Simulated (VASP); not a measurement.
Consider the following.

```xyz
3
Lattice="0.0000 3.0367 3.0807 3.1051 0.0000 3.0807 3.1051 3.0367 0.0000" Properties=species:S:1:pos:R:3 pbc="T T T"
Ba     0.0000     0.0000     0.0000
F      1.5525     1.5184     1.5404
F      4.6831     4.5551     4.6211
```

Computed with PBE GGA, VASP's PBE PAW potentials (set 64) (plane waves; VASP). Settings: 520 eV cut-off, 6×6×6 Γ-centred mesh, Gaussian smearing of 0.050 eV, potentials Ba_sv F.

### Question
Which forces act on the atoms, in eV/Å?

### Answer

| atom | Fx | Fy | Fz |
|---|---|---|---|
| Ba1 | 0.057 | 0.000 | 0.000 |
| F2 | 0.030 | 0.000 | 0.000 |
| F3 | -0.088 | 0.000 | 0.000 |

### Question
Give the stress tensor in GPa (positive for a compressed cell).

### Answer

```
3.64  0.00  0.00
0.00  4.69  0.27
0.00  0.27  4.02
```
The pressure is its mean diagonal, 4.11 GPa.

The compound is BaF2 in the fluorite structure. The cell was not relaxed at this level, atoms are displaced from their ideal sites.
